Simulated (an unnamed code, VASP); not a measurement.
# LiCl (rock-salt LiCl, displaced supercell) in two plane-wave programs, part 2 of 2

Aim: how closely do two programs agree when they are given the same cell, functional and k mesh? Of the first pair: The structure shown is the start of the unnamed-code relaxation below; VASP solves that cell, so the two are compared at the walk's first step.

VASP 6.6.1 and the unnamed code.

So far: The starting structure; the unnamed code: relaxation, PBE.

## Step 3: VASP: single point, PBE, start cell, pair 1

Level of this step: PBE; plane waves and PAW (Li_sv, Cl) (VASP).

The same cell, functional and mesh now go to VASP, with its own data sets.

Lines of VASP's logs that name or quote its potential files are left out.

INCAR

```
SYSTEM = LiCl
PREC = Accurate
ENCUT = 650
EDIFF = 1E-06
NELM = 120
ISMEAR = 0
SIGMA = 0.01
LREAL = Auto
ALGO = Normal
GGA = PE
NBANDS = 208
LORBIT = 11
LWAVE = .FALSE.
LCHARG = .FALSE.
ISIF = 2
LASPH = .TRUE.
GGA_COMPAT = .FALSE.
EFERMI = MIDGAP
NCORE = 2
```

POSCAR

```
LiCl
1.0
   10.0744000000      0.0000000000      0.0000000000
    0.0000000000     10.0744000000      0.0000000000
    0.0000000000      0.0000000000     10.0744000000
Li Cl
32 32
Direct
    0.9979353609      0.9937365997      0.9960890971
    0.9976077980      0.2584372270      0.2562038434
    0.2491860557      0.9981140316      0.2418109267
    0.2468335583      0.2455233066      0.9902326689
    0.0023127928      0.9981438101      0.5015484793
    0.9992853172      0.2546652902      0.7631223696
    0.2595291035      0.0044270627      0.7329170968
    0.2480743270      0.2426645756      0.4958607957
    0.9994242833      0.4942924641      0.9987493052
    0.0094298420      0.7445803224      0.2446994362
    0.2647701104      0.5042384658      0.2331453982
    0.2680457397      0.7494739141      0.0105117923
    0.0063924402      0.4906396411      0.4999007385
    0.0181450012      0.7460096879      0.7613356627
    0.2468534106      0.5014889224      0.7473794965
    0.2588541253      0.7550027793      0.4986798221
    0.4917910744      0.0094099897      0.0090923529
    0.5022234575      0.2455630112      0.2524021282
    0.7428928770      0.9933097753      0.2475482411
    0.7473695704      0.2539009767      0.9985507822
    0.5028388787      0.0133208926      0.5129139204
    0.4838898594      0.2699317081      0.7486500437
    0.7521241960      0.9948185500      0.7608592075
    0.7578118796      0.2492059080      0.4981338839
    0.4960791710      0.4986004129      0.9846640991
    0.4897065830      0.7533153339      0.2501091876
    0.7563031049      0.5017271500      0.2451361868
    0.7478360994      0.7506451997      0.9933693322
    0.4985408560      0.5019852299      0.4999702216
    0.4975978718      0.7548141825      0.7559953943
    0.7524021282      0.5048538871      0.7575240213
    0.7526701342      0.7521341221      0.4953148575
    0.2471214167      0.0008139443      0.0032458509
    0.2544469150      0.2503970460      0.2615143334
    0.0078912888      0.9916521083      0.2527693957
    0.9910267609      0.2520646391      0.0022135313
    0.2572957198      0.0050921147      0.4994242833
    0.2571766061      0.2371158580      0.7458310172
    0.9979254348      0.9953247836      0.7604125308
    0.0012209164      0.2457714603      0.5091022790
    0.2440244580      0.4991860557      0.9904708965
    0.2494044310      0.7567100770      0.2533252601
    0.9990272374      0.5008437227      0.2571071230
    0.0068589693      0.7450170730      0.9967342968
    0.2463670293      0.5059953943      0.4986202652
    0.2532160724      0.7446994362      0.7567200032
    0.0004863813      0.5022929405      0.7425653141
    0.0010521718      0.7442527595      0.5104820138
    0.7480842532      0.9991959819      0.0026899865
    0.7586357500      0.2615639641      0.2514889224
    0.5024517589      0.0072063845      0.2598963710
    0.5038017152      0.2574049075      0.9936671167
    0.7574644644      0.0041888351      0.4969030414
    0.7617029302      0.2487890098      0.7567100770
    0.5008139443      0.0103033431      0.7494937664
    0.4975184626      0.2509926149      0.4952354483
    0.7501389661      0.4973596442      0.0131223696
    0.7392797586      0.7669538633      0.2513003256
    0.5041590566      0.5113555150      0.2605614230
    0.4997518463      0.7534840785      0.9904212658
    0.7490967204      0.5059755420      0.4945703963
    0.7448384023      0.7588441992      0.7555189391
    0.5040498690      0.4946398793      0.7539506075
    0.4978162471      0.7478063210      0.5097375526
```

KPOINTS

```
Automatic mesh
0
Gamma
1 1 1
0 0 0
```

PAW data sets: Li_sv and Cl (PBE family, release 64).

Started as:

```sh
mpirun -np 8 vasp_gam
```

Numbers of over 12 decimals in the logs are rounded to 6 here.

Output:

```text
[banner, memory and clock lines left out]
running    8 mpi-ranks, on    1 nodes
[...]
LDA part: xc-table for (Slater+PW92), standard interpolation
 POSCAR, INCAR and KPOINTS ok, starting setup
[...]
entering main loop
       N       E                     dE             d eps       ncg     rms          rms(c)
DAV:   1     0.431396022911E+04    0.43140E+04   -0.17295E+05   432   0.192E+03
DAV:   2     0.417604386116E+03   -0.38964E+04   -0.36589E+04   560   0.472E+02
DAV:   3    -0.177448551911E+03   -0.59505E+03   -0.59028E+03   544   0.166E+02
DAV:   4    -0.227601103165E+03   -0.50153E+02   -0.49950E+02   648   0.491E+01
[...]
DAV:  13    -0.234300420412E+03   -0.12028E-04   -0.10469E-04   560   0.177E-02    0.124E-02
DAV:  14    -0.234300421880E+03   -0.14682E-05   -0.88098E-06   536   0.605E-03    0.626E-03
DAV:  15    -0.234300421809E+03    0.71246E-07   -0.18677E-06   360   0.459E-03
   1 F= -.23430042E+03 E0= -.23430042E+03  d E =0.000000E+00
```

OUTCAR, selected parts (step 3):

```text
  Total       19.5721907     19.5894224     20.2432201     -0.0465937      0.0021778      0.0583124
  in kB       30.6684939     30.6954950     31.7199583     -0.0730097      0.0034125      0.0913721
  external PRESSURE =      31.0279824 kB  Pullay stress =       0.0000000 kB

 POSITION                                       TOTAL-FORCE (eV/Angst)
 -----------------------------------------------------------------------------------
     10.05360     10.01130     10.03500        -0.019661      0.026844      0.161693
     10.05030      2.60360      2.58110         0.105957     -0.158521     -0.006475
      2.51040     10.05540      2.43610        -0.031651      0.179312      0.145219
      2.48670      2.47350      9.97600        -0.005973     -0.002768      0.148121
      0.02330     10.05570      5.05280        -0.049829     -0.103805      0.012006
     10.06720      2.56560      7.68800        -0.029415     -0.113178     -0.179865
      2.61460      0.04460      7.38370        -0.107206     -0.238598      0.236765
      2.49920      2.44470      4.99550         0.024262      0.190327      0.050839
     10.06860      4.97970     10.06180        -0.070474      0.090059      0.028024
      0.09500      7.50120      2.46520        -0.214733      0.106991      0.139152
      2.66740      5.07990      2.34880        -0.113935     -0.137943      0.285372
      2.70040      7.55050      0.10590        -0.321168      0.072061     -0.219129
      0.06440      4.94290      5.03620        -0.108647      0.167429      0.009197
      0.18280      7.51560      7.67000        -0.193973      0.098815     -0.237173
[...]
-----------------------------------------------------------------------------------
    total drift:                                0.012145      0.005807      0.013383

  FREE ENERGIE OF THE ION-ELECTRON SYSTEM (eV)
  ---------------------------------------------------
  free  energy   TOTEN  =      -234.3004218092 eV

  energy  without entropy=     -234.3004218092  energy(sigma->0) =     -234.30042181

[... 1 further part left out ...]
```

The run ends at a pressure of 3.10 GPa, with forces up to 0.73 eV/Å.

## Step 4: Differences

Known differences besides the potentials themselves: fixed occupations in the unnamed code, narrow Gaussian smearing in VASP; the cutoff is 420 eV in the unnamed code and 650 eV in VASP (PREC = Accurate, projectors in real space). Total energies have different zeros and are not compared.

Forces on 10 of the 64 atoms, those with the largest forces and the largest differences (eV/Å; atoms numbered as in POSCAR):

```csv
atom,"unnamed code x, y, z","VASP x, y, z"
Li22,"0.383, -0.457, -0.076","0.385, -0.456, -0.074"
Cl34,"-0.153, 0.149, -0.570","-0.147, 0.151, -0.571"
Cl35,"-0.174, 0.211, -0.076","-0.177, 0.216, -0.070"
Cl36,"0.483, -0.045, 0.111","0.487, -0.041, 0.114"
Cl38,"-0.477, 0.529, 0.178","-0.480, 0.528, 0.173"
Cl53,"-0.173, -0.029, 0.153","-0.173, -0.028, 0.145"
Cl57,"-0.025, 0.344, -0.497","-0.026, 0.342, -0.495"
Cl58,"0.233, -0.602, -0.130","0.234, -0.599, -0.126"
Cl59,"-0.228, -0.165, -0.475","-0.223, -0.165, -0.477"
Cl64,"0.062, 0.203, -0.082","0.058, 0.198, -0.088"
```

The forces differ by 2.4 meV/Å r.m.s., which is 1.2 % of the r.m.s. force of 0.199 eV/Å (both taken over all components).

## Step 5: unnamed code: relaxation, PBE

This run makes the geometry at which the two programs are then compared. The cell compared in this pair holds 1100.53 Å³, against 1022.49 Å³ for the pair before.

The structure compared here is the end of the unnamed-code relaxation.

This is the run of step 2 again, met here at its other cell.

## Step 6: VASP: single point, PBE, relaxed cell, pair 2

The same cell, functional and mesh now go to VASP, with its own data sets.

INCAR, as its differences from that of step 3:

```diff
@@ -2,3 +2,3 @@
 PREC = Accurate
-ENCUT = 650
+ENCUT = 750
 EDIFF = 1E-06
```

POSCAR

```
LiCl
1.0
   10.3240420000      0.0000990000      0.0001490000
    0.0000990000     10.3252940000      0.0001800000
    0.0001490000      0.0001800000     10.3239990000
Li Cl
32 32
Direct
    0.0013500000      0.0007900000      0.0000900000
    0.9995300000      0.2514800000      0.2508700000
    0.2500800000      0.0009300000      0.2497400000
    0.2506700000      0.2506600000      0.0002600000
    0.0003700000      0.0012100000      0.5004000000
    0.9988700000      0.2516300000      0.7512800000
    0.2517000000      0.0034300000      0.7489600000
    0.2506100000      0.2506300000      0.4994200000
    0.0019000000      0.5012700000      0.0013700000
    0.0024300000      0.7512900000      0.2508200000
    0.2524100000      0.5002800000      0.2504100000
    0.2527300000      0.7512000000      0.0008900000
    0.0023900000      0.5018800000      0.5008400000
    0.0031800000      0.7517800000      0.7517000000
    0.2504600000      0.5024600000      0.7505800000
    0.2522700000      0.7508800000      0.5005800000
    0.5009500000      0.0018500000      0.0012300000
    0.5010000000      0.2498800000      0.2518700000
    0.7502800000      0.9978800000      0.2508500000
    0.7509400000      0.2513100000      0.0004100000
    0.5012200000      0.0024500000      0.5019800000
    0.4988900000      0.2539800000      0.7511600000
    0.7512700000      0.0007300000      0.7514300000
    0.7517300000      0.2506900000      0.5007000000
    0.5014600000      0.5006700000      0.9992300000
    0.5017000000      0.7505700000      0.2515500000
    0.7516100000      0.4995000000      0.2498600000
    0.7512400000      0.7511600000      0.0000300000
    0.5020800000      0.5019600000      0.4995600000
    0.5015300000      0.7528400000      0.7514500000
    0.7515900000      0.5013200000      0.7501500000
    0.7520700000      0.7504600000      0.5008000000
    0.2513700000      0.0015000000      0.0011700000
    0.2510000000      0.2511800000      0.2512200000
    0.0012500000      0.0011600000      0.2510200000
    0.0011600000      0.2514300000      0.0011500000
    0.2510300000      0.0014400000      0.5012900000
    0.2511600000      0.2514200000      0.7510500000
    0.0012700000      0.0014500000      0.7513700000
    0.0010200000      0.2514900000      0.5010600000
    0.2512200000      0.5010600000      0.0012300000
    0.2514600000      0.7512800000      0.2511000000
    0.0012900000      0.5015700000      0.2512100000
    0.0014000000      0.7513200000      0.0011200000
    0.2513200000      0.5012400000      0.5011500000
    0.2511900000      0.7512900000      0.7511600000
    0.0013000000      0.5015000000      0.7511900000
    0.0014100000      0.7515100000      0.5012000000
    0.7510600000      0.0012300000      0.0010800000
    0.7512100000      0.2512100000      0.2511100000
    0.5011700000      0.0012600000      0.2512200000
    0.5012600000      0.2513300000      0.0013500000
    0.7512000000      0.0011800000      0.5013000000
    0.7512900000      0.2514800000      0.7511800000
    0.5010500000      0.0015200000      0.7510200000
    0.5012700000      0.2514500000      0.5010400000
    0.7512900000      0.5014400000      0.0013400000
    0.7511300000      0.7515100000      0.2510800000
    0.5011600000      0.5013600000      0.2510900000
    0.5008400000      0.7512700000      0.0009900000
    0.7512600000      0.5015800000      0.5010800000
    0.7510300000      0.7512400000      0.7514200000
    0.5012000000      0.5009400000      0.7513600000
    0.5011200000      0.7513800000      0.5014100000
```

KPOINTS is that of step 3.

Started as:

```sh
mpirun -np 8 vasp_gam
```

Output:

```text
[... set-up lines as in an earlier step ...]
 entering main loop
       N       E                     dE             d eps       ncg     rms          rms(c)
DAV:   1     0.444216046943E+04    0.44422E+04   -0.18594E+05   432   0.210E+03
DAV:   2     0.458550885725E+03   -0.39836E+04   -0.37591E+04   568   0.492E+02
DAV:   3    -0.171245508878E+03   -0.62980E+03   -0.62486E+03   552   0.178E+02
DAV:   4    -0.228759971029E+03   -0.57514E+02   -0.57286E+02   632   0.511E+01
[...]
DAV:  13    -0.235911236599E+03   -0.84605E-05   -0.16753E-05   472   0.105E-02    0.718E-03
DAV:  14    -0.235911234735E+03    0.18639E-05   -0.61090E-06   504   0.580E-03    0.299E-03
DAV:  15    -0.235911235392E+03   -0.65673E-06   -0.15545E-06   376   0.326E-03
   1 F= -.23591124E+03 E0= -.23591124E+03  d E =0.000000E+00
```

OUTCAR, selected parts (step 6):

```text
  Total       -0.6092224     -0.6095534     -0.5541020     -0.0003017     -0.0007954      0.0185463
  in kB       -0.8869238     -0.8874056     -0.8066779     -0.0004392     -0.0011580      0.0270002
  external PRESSURE =      -0.8603358 kB  Pullay stress =       0.0000000 kB

 POSITION                                       TOTAL-FORCE (eV/Angst)
 -----------------------------------------------------------------------------------
      0.01394      0.00816      0.00093        -0.007080      0.004485      0.009447
     10.31925      2.59675      2.59018         0.014894     -0.009629      0.002262
      2.58187      0.00967      2.57835         0.008213     -0.005948      0.011052
      2.58795      2.58816      0.00277        -0.002334      0.000082      0.004813
      0.00389      0.01258      5.16613         0.005937     -0.008510      0.001748
     10.31251      2.59839      7.75641         0.020404      0.000383     -0.003609
      2.59867      0.03558      7.73230        -0.005294     -0.014680      0.017218
      2.58741      2.58794      5.15609        -0.002230      0.001934      0.017505
      0.01967      5.17576      0.01423        -0.003355     -0.000661     -0.002366
      0.02520      7.75734      2.58960        -0.006675      0.001653     -0.000140
      2.60598      5.16561      2.58536        -0.008463      0.006173      0.006242
      2.60927      7.75639      0.00936        -0.010046      0.003988     -0.000771
      0.02480      5.18215      5.17076        -0.005324     -0.005022      0.000907
      0.03302      7.76249      7.76069        -0.013906      0.000051     -0.006315
[...]
-----------------------------------------------------------------------------------
    total drift:                               -0.086461     -0.094229      0.000640

  FREE ENERGIE OF THE ION-ELECTRON SYSTEM (eV)
  ---------------------------------------------------
  free  energy   TOTEN  =      -235.9112353921 eV

  energy  without entropy=     -235.9112353921  energy(sigma->0) =     -235.91123539

[... 1 further part left out ...]
```

The run ends at a pressure of -0.09 GPa, with forces up to 0.032 eV/Å.

## Step 7: Side by side

What differs besides the data sets and the points named for the pairs above, as far as they apply: the cutoff is 420 eV in the unnamed code and 750 eV in VASP (PREC = Accurate, projectors in real space). Total energies have different zeros and are not compared.

Both answers:

```csv
quantity,unnamed code,VASP,difference
pressure (GPa),0.01,-0.09,+0.10
gap on the k mesh (eV),6.215,6.221,-0.006
```

The largest component of a force difference here is 9 meV/Å. A gap on the mesh is an upper bound, since the band edges may lie between its points.

## Step 8: Summary of results

* r.m.s. force difference (single point, PBE, start cell, pair 1): 2.4 meV/Å
* difference in gap on the k mesh (single point, PBE, relaxed cell, pair 2): -0.0056 eV

In words: The r.m.s. force difference is 2.4 meV/Å (single point, PBE, start cell, pair 1), within the 12 meV/Å picked in this series as the mark of a large difference. Such differences can come from data sets, numerical settings and the points named under the comparisons, not from the functional's error against experiment.

[Lines on the potential files, build, host, timing and source positions are cut from VASP's logs without a mark.]

[Logs are printed without paths, hosts, clocks, repeated set-up lines and the standing remarks that a program may print on its own settings, such as how far it seeks lower states.]

[Hosts, paths, dates, database ids (printed as entryN), source tags and the programs' standing remarks are cut or masked in the printed files.]

[VASP runs that did not converge can be left out without a line of their own.]
